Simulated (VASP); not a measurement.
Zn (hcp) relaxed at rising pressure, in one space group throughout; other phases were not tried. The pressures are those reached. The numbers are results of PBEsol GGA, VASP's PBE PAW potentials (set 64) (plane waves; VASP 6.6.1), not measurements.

```csv
P (GPa),V (Å³/atom),k-mesh
0.09,14.210,16×16×8
4.95,13.540,16×16×8
9.91,12.986,16×16×8
19.94,12.096,17×17×8
30.00,11.528,17×17×9
```

A change of mesh leaves a small step in the series. Between 9.91 and 19.94 GPa the c axis also shortens abruptly, from 4.589 to 4.312 Å, while a hardly changes. The mesh changes in the same interval, so these runs can't tell how much of this is physical.

**Question.** Fit an equation of state and predict the volume at 44.97 GPa.

**Answer.** Least squares on the third-order Birch-Murnaghan form, P = (3B0/2)(y⁷ − y⁵)[1 + (3/4)(B′ − 4)(y² − 1)] with y = (V0/V)^(1/3), gives V0 = 14.257 Å³/atom, B0 = 81 GPa and B′ = 5.1, and so 10.844 Å³/atom. The run gave 10.875 Å³/atom, +0.3 % from the fit. One smooth curve doesn't follow the abrupt change in c well, so V0, B0 and B′ are rough fit parameters here, not reliable properties of Zn at zero pressure.

Pressures at which the relaxation failed are left out.
